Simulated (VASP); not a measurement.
Input of a VASP 6.6.1 run:

INCAR

```
PREC = Accurate
ENCUT = 520
EDIFF = 1E-6
ISMEAR = -1
SIGMA = 0.133
LREAL = F
LASPH = T
NELM = 150
ALGO = Normal
ISIF = 2
LWAVE = F
LCHARG = F
ISPIN = 2
MAGMOM = 0 0 0 0 0 0 0
LORBIT = 11
GGA = PE
NBANDS = 44
NELECT = 62.0
```

KPOINTS

```
Automatic mesh
0
Gamma
  5 5 3
```

POSCAR

```
Ca2Ga2N2F
1.0
    3.7403760000      0.0162210000     -0.1228630000
    0.0162210000      3.7075160000      0.0397710000
   -0.2601130000      0.0841980000      7.9952490000
Ga Ca N F
2 2 2 1
Direct
    0.9932450000      0.4781760000      0.1109240000
    0.5351980000      0.9728510000      0.9172880000
    0.0607090000      0.4968740000      0.6574930000
    0.5263080000      0.9865040000      0.3546970000
    0.9951480000      0.4732830000      0.3426750000
    0.5007790000      0.9408700000      0.6870350000
    0.5747120000      0.5241710000      0.9758030000
```

Potentials or basis: VASP PAW PBE potentials, release 64 (Ga_d, Ca_sv, N, F).

Run with:

```bash
$ cat potpaw_PBE.64/Ga_d/POTCAR potpaw_PBE.64/Ca_sv/POTCAR potpaw_PBE.64/N/POTCAR potpaw_PBE.64/F/POTCAR > POTCAR
$ mpirun -np 1 vasp_std > vasp.out
```

Question: What does it give for the net moment?

Answer: 0.00 μB per cell.

Question: What does it give for the band gap on the k mesh?

Answer: None (metal or under the smearing width).

Forces in eV/Å, atoms in the order of the input:
```
Ga   2.268 -0.776  2.921
Ga  -0.803  4.069 -2.886
Ca  -0.486 -0.497 -0.600
Ca  -0.269 -0.051  1.022
N    0.076  0.180 -0.655
N    0.415  0.725 -0.201
F   -1.202 -3.649  0.399
```

Caveat: the cell carries a net charge on a neutralising background, which shifts energy and pressure; the cell is charged against a uniform background, so pressure and absolute levels hang on convention.

Run time: the PBE single point behind this (7 atoms in its input) took 4.5 min (wall time) on one MPI rank of AMD EPYC 9R45 (Zen 5). The host was shared with other jobs.
